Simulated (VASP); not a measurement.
A convergence study with VASP on Si (diamond): one setting is varied, all else stays as given below, so the limit is that of these other settings.

```xyz
2
Lattice="0.0000 2.7155 2.7155 2.7155 0.0000 2.7155 2.7155 2.7155 0.0000" Properties=species:S:1:pos:R:3 pbc="T T T"
Si     0.0000     0.0000     0.0000
Si     1.3577     1.3577     1.3578
```

These are LDA (Ceperley-Alder, Perdew-Zunger), VASP's LDA PAW potentials (set 64) (plane waves; VASP) values and carry that method's errors. The k-mesh, held fixed here, is too coarse for silicon's ε∞: it puts ε∞ well above LDA's k-converged value, so only the change with cut-off is to be read from this series. The tightest run used: 600 eV cut-off, 7×7×7 Γ-centred mesh, Gaussian smearing of 0.010 eV, potentials Si.

### Question
The settings run are ENCUT = 200; ENCUT = 300; ENCUT = 400; ENCUT = 500; ENCUT = 600. From which on does the mean ε∞ stay within 0.1  of the tightest run?

### Answer
From ENCUT = 300 on: it is off by 0.03 there and by no more than 0.1 in any finer run, while ENCUT = 200 is off by 0.12.
```
setting      mean ε∞  highest Γ mode (cm⁻¹)  plane waves  difference judged ()
-----------  -------  ---------------------  -----------  --------------------
ENCUT = 200    15.44                  505.5          271                  0.12
ENCUT = 300    15.53                  506.5          489                  0.03
ENCUT = 400    15.56                  505.7          739                  0.00
ENCUT = 500    15.56                  505.6         1024                  0.00
ENCUT = 600    15.56                  505.6         1363                  0.00
```

Left out are rungs that failed or repeat a setting and relaxations that didn't move; long series are thinned to 24 rows.

The compound is Si in the diamond structure. The cell was not relaxed at this level.
